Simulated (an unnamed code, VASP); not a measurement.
# Cross-check of SiBF between VASP and the unnamed code, part 2 of 2

Wanted: the spread between two codes on one cell, functional and k mesh. The cell is generated by rule, not measured, and may not be a known phase. The cell comes out of the VASP series on this material, whose earlier steps may have relaxed, scaled or displaced it; both programs get it as it stands.

VASP 6.6.1 and the unnamed code.

So far. Step 2 (VASP: band structure, revPBE): The run ends at a pressure of 0.83 GPa, with forces up to 0.0052 eV/Å.

## 6. The unnamed code: single point, revPBE

Level of this step: the unnamed code beside VASP: Kohn-Sham DFT, plane waves, revPBE (unnamed code).

With cell and atoms fixed, the geometry can't cause a difference; cores, projectors, grids and the points listed under the comparison can.

The cell comes out of the VASP series on this material, whose earlier steps may have relaxed, scaled or displaced it; both programs get it as it stands.

Contents of input.yaml:

```yaml
crystal:
  lattice:
    - [5.4021795155, -0.0667822746, 0.0055107207]
    - [-0.0496255232, 3.4725422695, 0.6685711903]
    - [-0.012468031, 0.397084584, 2.4159918174]
  atoms:
    - { symbol: Si, position: [0.292515346, 0.5208801777, 0.8203863268] }
    - { symbol: B, position: [0.4806092988, 0.9859585567, 0.0898541795] }
    - { symbol: F, position: [0.7334343552, 0.9904642656, 0.0910914937] }
hamiltonian:
  xc: revpbe
  pseudopotentials: { kind: paw }
kpoints:
  mp_grid: { grid: [6, 10, 14] }
scf:
  occupations: { method: tetrahedron }
output:
  forces: true
  stress: true
```

Command:

```sh
dft run input.yaml --threads 2 --pin off --max-ram 4608MiB --backend cpu --events-out ev --progress --plain --runs-dir out
```

Numbers of over 12 decimals in the logs are rounded to 6 here.

Output:

```text
Warning: output.forces, output.stress, relax.cell or npt_langevin: where a Kohn–Sham band that disperses or a degenerate level is filled in part under the method tetrahedron, the forces or the stress that this run publishes need not agree with its energy (scf.occupations.method in the input reference, under Limitations); prefer a smearing scheme for the forces or the stress
[...]
P = ⅓ Tr σ = 0.6286 GPa (6.286 kbar)
--- Band table (eV; the first three rows and the last of 424) ---
  k-point 0: bands = [... 3 lower, -1.4654, 0.4060, 2.0470, 3.1433, 6.4462, 8.8530, 11.5943, 11.9746]
  k-point 1: bands = [... 3 lower, -1.4489, 0.2228, 2.1362, 3.1051, 6.6940, 8.9445, 11.3273, 11.6180]
  k-point 2: bands = [... 3 lower, -1.3993, -0.2510, 2.3541, 3.0792, 7.3165, 8.8272, 10.2749, 11.5498]
  k-point 423: bands = [... 3 lower, -1.3159, -0.9791, -0.0774, 3.3633, 5.8217, 6.6830, 8.5041, 12.7695]
[key lines of the parts left out:]
SCF converged after 7 iterations
Free energy (F): -1603.685881 eV
Fermi energy:    4.059544 eV
```

Elapsed: 9.1 s, on 2 threads of Arm Neoverse V2, shared host; peak memory 0.52 GiB.

The run ends at a pressure of 0.63 GPa, with forces up to 0.34 eV/Å.

## 7. VASP: single point, revPBE

The same cell, functional, mesh and smearing now go to VASP, with its own data sets and cutoff.

Contents of INCAR:

```
SYSTEM = SiBF
PREC = Accurate
ENCUT = 520
EDIFF = 1E-06
NELM = 100
ISMEAR = -5
SIGMA = 0.05
LREAL = .FALSE.
ALGO = Normal
GGA = RE
NBANDS = 20
LORBIT = 11
LWAVE = .FALSE.
LCHARG = .FALSE.
NEDOS = 2001
```

Contents of POSCAR:

```
SiBF
1.0
    5.4021795155     -0.0667822746      0.0055107207
   -0.0496255232      3.4725422695      0.6685711903
   -0.0124680310      0.3970845840      2.4159918174
Si B F
1 1 1
Direct
    0.2925153460      0.5208801777      0.8203863268
    0.4806092988      0.9859585567      0.0898541795
    0.7334343552      0.9904642656      0.0910914937
```

Contents of KPOINTS:

```
Automatic mesh
0
Gamma
6 10 14
0 0 0
```

Potentials, in the order of the species: Si, B and F (PBE family, release 64).

Command:

```sh
mpirun -np 1 vasp_std
```

Output:

```text
[banner, memory and clock lines left out]
running    1 mpi-ranks, on    1 nodes
[...]
[... a notice as in an earlier step ...]

 LDA part: xc-table for (Slater+PW92), standard interpolation
 POSCAR, INCAR and KPOINTS ok, starting setup
[...]
entering main loop
       N       E                     dE             d eps       ncg     rms          rms(c)
DAV:   1     0.446547103412E+02    0.44655E+02   -0.64466E+03 16968   0.617E+02
DAV:   2    -0.136111751581E+02   -0.58266E+02   -0.55437E+02 21424   0.152E+02
DAV:   3    -0.157548197492E+02   -0.21436E+01   -0.21310E+01 21156   0.249E+01
DAV:   4    -0.157668813182E+02   -0.12062E-01   -0.12060E-01 20260   0.217E+00
[...]
DAV:  11    -0.150556343388E+02   -0.57885E-04   -0.74302E-05 20100   0.575E-02    0.105E-02
DAV:  12    -0.150556506248E+02   -0.16286E-04   -0.22347E-05 18712   0.276E-02    0.282E-03
DAV:  13    -0.150556514884E+02   -0.86360E-06   -0.14654E-06 20912   0.819E-03
   1 F= -.15055651E+02 E0= -.15055651E+02  d E =0.000000E+00
```

OUTCAR, selected parts (step 7):

```text
  Total        0.5709281      0.1768492     -0.1231773     -0.0062613     -0.0419825      0.0068991
  in kB       20.8457389      6.4571220     -4.4974503     -0.2286118     -1.5328642      0.2519004
  external PRESSURE =       7.6018035 kB  Pullay stress =       0.0000000 kB

 POSITION                                       TOTAL-FORCE (eV/Angst)
 -----------------------------------------------------------------------------------
      1.54414      2.11501      2.33190        -0.074013      0.019169     -0.004881
      2.54629      3.42737      0.87892         0.085824     -0.024028      0.004540
      3.91186      3.42662      0.88631        -0.011810      0.004858      0.000340
 -----------------------------------------------------------------------------------
    total drift:                               -0.000998     -0.000135     -0.000123

  FREE ENERGIE OF THE ION-ELECTRON SYSTEM (eV)
  ---------------------------------------------------
  free  energy   TOTEN  =       -15.0556514884 eV

  energy  without entropy=      -15.0556514884  energy(sigma->0) =      -15.05565149

[... 1 part as in an earlier step ...]

[... 2 further parts left out ...]
[key lines of the parts left out:]
E-fermi :   2.7875
```

The run ends at a pressure of 0.76 GPa, with forces up to 0.089 eV/Å.

## 8. Comparison

Compared:

| quantity | unnamed code | VASP | difference |
| --- | --- | --- | --- |
| pressure (GPa) | 0.63 | 0.76 | -0.13 |
| gap on the k mesh (eV) | 0.292 | 0.285 | +0.008 |

Forces (eV/Å; atoms numbered as in POSCAR):

| atom | unnamed code x, y, z | VASP x, y, z |
| --- | --- | --- |
| Si1 | -0.081, 0.005, -0.003 | -0.074, 0.019, -0.005 |
| B2 | 0.341, -0.008, 0.003 | 0.086, -0.024, 0.005 |
| F3 | -0.260, 0.003, -0.001 | -0.012, 0.005, 0.000 |

The forces differ by 119 meV/Å r.m.s., which is 301.5 % of the r.m.s. force of 0.04 eV/Å (both taken over all components). The unnamed code's pressure holds a Pulay correction of 0.29 GPa; VASP's holds none.

## 9. Looking for the cause

The difference is large enough to ask for its cause, so further runs change the set-up of one program at a time, as the table lists.

| run | r.m.s. force difference (meV/Å) |
| --- | --- |
| as above | 119 |
| cores kept as stored, as VASP does | 118 |
| unnamed code's larger PAW set (cutoff 1300 eV) | 125 |
| norm-conserving potentials (cutoff 1320 eV) | 174 |

Wall times of the further runs, in the table's order: the unnamed code 9.2 s, the unnamed code 54 s and the unnamed code 50 s, on 2 threads of Arm Neoverse V2, shared host.

## 10. Outcome

```yaml
r_m_s_force_difference_band_structure_revpbe: 119 meV/Å
r_m_s_force_difference_single_point_revpbe: 119 meV/Å
```

The r.m.s. force difference is 119 meV/Å (band structure, revPBE), beyond the 12 meV/Å picked in this series as the mark of a large difference. For band structure, revPBE: no further run halves the r.m.s. force difference; only the unnamed code's side was varied. For single point, revPBE: no further run halves the r.m.s. force difference; only the unnamed code's side was varied. How closely two codes agree says nothing of how well the functional describes the real material.

[Lines on the potential files, build, host, timing and source positions are cut from VASP's logs without a mark.]

[Logs are printed without paths, hosts, clocks, repeated set-up lines and the standing remarks that a program may print on its own settings, such as how far it seeks lower states.]

[Hosts, paths, dates, database ids (printed as entryN), source tags and the programs' standing remarks are cut or masked in the printed files.]
